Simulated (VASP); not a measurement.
VASP runs on WS₂ (space group R3m) share one base input (PBEsol GGA, plane waves, VASP's PBE PAW potentials (set 64)) and change the settings named in each case.

### KPOINTS
```
Automatic mesh
0
Gamma
8 8 8
0 0 0
```

### POSCAR
```
WS2
6.7452680
  0.2360817984   0.1363019231   0.9621263380
 -0.2360817984   0.1363019231   0.9621263380
  0.0000000000  -0.2726038461   0.9621263380
W S
1 2
Cartesian
 -0.0000000000   0.0000000000   0.0019338739
  0.0000000000  -0.0000000000   1.1952870727
 -0.0000000000  -0.0000000000   0.7329093593
```

### INCAR
```
# general
SYSTEM =WS2
PREC   =Accurate
ENCUT  =300
LREAL  =.False.
LASPH  =.True.

# electronic loop
EDIFF  =1E-6
NELM   =100
ALGO   =Normal
LMAXMIX=6

# smearing
ISMEAR =0
SIGMA  =0.01

# functional
GGA    =PS

# ions
ISIF   =2

# output
LWAVE  =.False.
LCHARG =.False.
```

POTCAR, in this order: W_sv S (PBE.64 set). Program: vasp_std.

```
change                                                                 E(σ→0) (eV/atom)  pressure (GPa)  largest force (eV/Å)  gap on the mesh (eV)
---------------------------------------------------------------------  ----------------  --------------  --------------------  --------------------
base run                                                                        -8.4164           -3.29                 0.085                  1.37
GGA removed, POTCAR W_sv S (LDA.64 set)                                         -8.7303             [?]                   [?]                   [?]
KPOINTS 6×6×6 Γ-centred mesh                                                    -8.4157           -3.28                 0.080                  1.22
LDAU = .TRUE., LDAUJ = 0 0, LDAUL = 2 -1, LDAUTYPE = 2, LDAUU = 6.0 0           -6.1897             [?]                   [?]                   [?]
```

### Question
Some entries are withheld; supply them.

### Answer

- LDAU = .TRUE., LDAUJ = 0 0, LDAUL = 2 -1, LDAUTYPE = 2, LDAUU = 6.0 0, pressure (GPa): 1.69
- LDAU = .TRUE., LDAUJ = 0 0, LDAUL = 2 -1, LDAUTYPE = 2, LDAUU = 6.0 0, largest force (eV/Å): 0.507
- LDAU = .TRUE., LDAUJ = 0 0, LDAUL = 2 -1, LDAUTYPE = 2, LDAUU = 6.0 0, gap on the mesh (eV): 1.40
- GGA removed, POTCAR W_sv S (LDA.64 set), pressure (GPa): -5.81
- GGA removed, POTCAR W_sv S (LDA.64 set), largest force (eV/Å): 0.276
- GGA removed, POTCAR W_sv S (LDA.64 set), gap on the mesh (eV): 1.32

Energies of different potentials or functionals have different zeros.  Unless said otherwise, spin-orbit coupling is left out, though it shifts the bands of the heavy elements here. At 300 eV the pressure can carry a Pulay error.

Left out are runs that ran out of time, are held back, or changed the cell or the kind of run, fixed moments of cells without a moment, rows past the twelfth, gaps on odd meshes, pressures of charged cells and columns that move by less than the noise.

The structure comes from a computed database's WS2 entry; how it stands against other phases isn't given here. The cell was not relaxed at this level, forces remain on its atoms.
